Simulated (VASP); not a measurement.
Here is the system:

```
CELL_PARAMETERS angstrom
      0.00000     3.10080     3.10080
      3.10080     0.00000     3.10080
      3.10080     3.10080     0.00000
ATOMIC_POSITIONS crystal
  Hg 0.00000 0.00000 0.00000
  Se 0.25000 0.25000 0.25000
```

Calculation: PBE GGA, VASP's PBE PAW potentials (set 64) (plane waves; VASP). Numerical set-up: 400 eV cut-off, 7×7×7 Γ-centred mesh, Gaussian smearing of 0.050 eV, potentials Hg Se.

Task: Give the stress tensor in GPa (positive for a compressed cell).

Result: 
```
1.51  0.00  0.00
0.00  1.51  0.00
0.00  0.00  1.51
```
The pressure is its mean diagonal, 1.51 GPa.

The compound is HgSe in the zinc blende structure. The cell was not relaxed at this level.
